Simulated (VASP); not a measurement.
All values below come from PBEsol GGA, VASP's PBE PAW potentials (set 64) (plane waves; VASP 6.6.1).

VASP ran on this input.

File POSCAR:
```
Li2S
1.0
  0.0000000000   2.8272200709   2.8272200709
  2.8272200709   0.0000000000   2.8272200709
  2.8272200709   2.8272200709   0.0000000000
Li S
2 1
Cartesian
  1.4136100355   1.4136100355   1.4136100355
  4.2408301063   4.2408301063   4.2408301063
  0.0000000000   0.0000000000   0.0000000000
```

### KPOINTS
```
Automatic
0
Gamma
  7 7 7
```

**INCAR**
```
SYSTEM = Li2S
PREC = Accurate
ENCUT = 620
EDIFF = 1E-6
NELM = 100
ALGO = Normal
LREAL = .FALSE.
LASPH = .TRUE.
ISMEAR = 0
SIGMA = 0.05
GGA = PS
LWAVE = .FALSE.
LCHARG = .FALSE.
IBRION = 2
ISIF = 3
NSW = 40
EDIFFG = -0.02
PSTRESS = 50
```

POTCAR, in this order: Li_sv S (PBE.64 set). Program: vasp_std.

Output

### OSZICAR
```
       N       E                     dE             d eps       ncg     rms          rms(c)
DAV:   1     0.458040218812E+02    0.45804E+02   -0.61122E+03   400   0.130E+03
DAV:   2    -0.662262502179E+01   -0.52427E+02   -0.50558E+02   524   0.222E+02
DAV:   3    -0.123041304720E+02   -0.56815E+01   -0.56629E+01   666   0.605E+01
DAV:   4    -0.126677472470E+02   -0.36362E+00   -0.36339E+00   638   0.143E+01
DAV:   5    -0.126716900808E+02   -0.39428E-02   -0.39426E-02   568   0.163E+00    0.361E+00
DAV:   6    -0.123963391639E+02    0.27535E+00   -0.58848E-01   424   0.347E+00    0.264E+00
DAV:   7    -0.123729443510E+02    0.23395E-01   -0.17298E-01   576   0.206E+00    0.150E+00
DAV:   8    -0.123771585410E+02   -0.42142E-02   -0.25282E-02   538   0.121E+00    0.450E-01
DAV:   9    -0.123766645565E+02    0.49398E-03   -0.20796E-03   540   0.256E-01    0.184E-01
DAV:  10    -0.123769502513E+02   -0.28569E-03   -0.53539E-04   434   0.165E-01    0.862E-02
DAV:  11    -0.123769473704E+02    0.28810E-05   -0.32342E-05   590   0.488E-02    0.240E-02
DAV:  12    -0.123769489529E+02   -0.15825E-05   -0.54089E-06   446   0.172E-02    0.121E-02
DAV:  13    -0.123769487152E+02    0.23775E-06   -0.41079E-07   346   0.680E-03
   1 F= -.10966464E+02 E0= -.10966464E+02  d E =-.109665E+02
       N       E                     dE             d eps       ncg     rms          rms(c)
DAV:   1    -0.125076012207E+02   -0.13065E+00   -0.32927E+00   410   0.143E+01    0.335E+00
DAV:   2    -0.123729348335E+02    0.13467E+00   -0.49514E-01   480   0.553E+00    0.139E+00
DAV:   3    -0.123500957710E+02    0.22839E-01   -0.80661E-02   430   0.180E+00    0.855E-01
DAV:   4    -0.123481475339E+02    0.19482E-02   -0.46848E-03   676   0.513E-01    0.346E-01
DAV:   5    -0.123478362786E+02    0.31126E-03   -0.15282E-03   698   0.273E-01    0.147E-01
DAV:   6    -0.123477970260E+02    0.39253E-04   -0.98782E-05   514   0.102E-01    0.394E-02
DAV:   7    -0.123477977945E+02   -0.76850E-06   -0.19481E-05   526   0.340E-02    0.801E-03
DAV:   8    -0.123477977153E+02    0.79152E-07   -0.27011E-07   234   0.626E-03
   2 F= -.11031765E+02 E0= -.11031765E+02  d E =-.653009E-01
       N       E                     dE             d eps       ncg     rms          rms(c)
DAV:   1    -0.123426243449E+02    0.51734E-02   -0.50233E-01   410   0.558E+00    0.127E+00
DAV:   2    -0.123225211180E+02    0.20103E-01   -0.79433E-02   480   0.215E+00    0.552E-01
DAV:   3    -0.123189098152E+02    0.36113E-02   -0.12603E-02   430   0.743E-01    0.320E-01
DAV:   4    -0.123186119040E+02    0.29791E-03   -0.65794E-04   668   0.198E-01    0.136E-01
DAV:   5    -0.123185703629E+02    0.41541E-04   -0.22012E-04   706   0.108E-01    0.564E-02
DAV:   6    -0.123185625397E+02    0.78232E-05   -0.16879E-05   492   0.466E-02    0.125E-02
DAV:   7    -0.123185628805E+02   -0.34078E-06   -0.33993E-06   412   0.163E-02
   3 F= -.11038257E+02 E0= -.11038257E+02  d E =-.717931E-01
```

### OUTCAR
```
------------------------ aborting loop because EDIFF is reached ----------------------------------------
  FORCE on cell =-STRESS in cart. coord.  units (eV):
  Direction    XX          YY          ZZ          XY          YZ          ZX
  --------------------------------------------------------------------------------------
  Total        1.2551678      1.2551678      1.2551678      0.0000000      0.0000000      0.0000000
  in kB       49.0182961     49.0182961     49.0182961      0.0000000      0.0000000      0.0000000
  external PRESSURE =      -0.9817039 kB  Pullay stress =      50.0000000 kB
  volume of cell :       41.03
      direct lattice vectors                 reciprocal lattice vectors
     0.000000000  2.737419695  2.737419695    -0.182653760  0.182653760  0.182653760
     2.737419695 -0.000000000  2.737419695     0.182653760 -0.182653760  0.182653760
     2.737419695  2.737419695 -0.000000000     0.182653760  0.182653760 -0.182653760
 POSITION                                       TOTAL-FORCE (eV/Angst)
 -----------------------------------------------------------------------------------
      1.36871      1.36871      1.36871        -0.000000     -0.000000     -0.000000
      4.10613      4.10613      4.10613         0.000000      0.000000      0.000000
      0.00000      0.00000      0.00000        -0.000000      0.000000     -0.000000
 -----------------------------------------------------------------------------------
    total drift:                                0.000000     -0.000000      0.000000
  FREE ENERGIE OF THE ION-ELECTRON SYSTEM (eV)
  ---------------------------------------------------
  free  energy   TOTEN  =       -12.3185628805 eV

  energy  without entropy=      -12.3185628805  energy(sigma->0) =      -12.31856288
  enthalpy is  TOTEN    =       -11.0382574715 eV   P V=        1.2803054090

 reached required accuracy - stopping structural energy minimisation
```
(Selected blocks of OUTCAR.)

File CONTCAR:
```
Li2S
   1.00000000000000
     0.0000000000000000    2.7374196950129330    2.7374196950129330
     2.7374196950129330   -0.0000000000000000    2.7374196950129330
     2.7374196950129330    2.7374196950129330   -0.0000000000000000
  Li              S
     2     1
Direct
     0.2500000000000000    0.2500000000000000    0.2500000000000000
     0.7500000000000000    0.7500000000000000    0.7500000000000000
     0.0000000000000000    0.0000000000000000    0.0000000000000000
```

Energy and stress use the plane-wave basis of the starting cell.

The compound is Li2S in the antifluorite structure. This run relaxes it under an external pressure of 5 GPa. Symmetry was kept, so distortions that lower it aren't found.
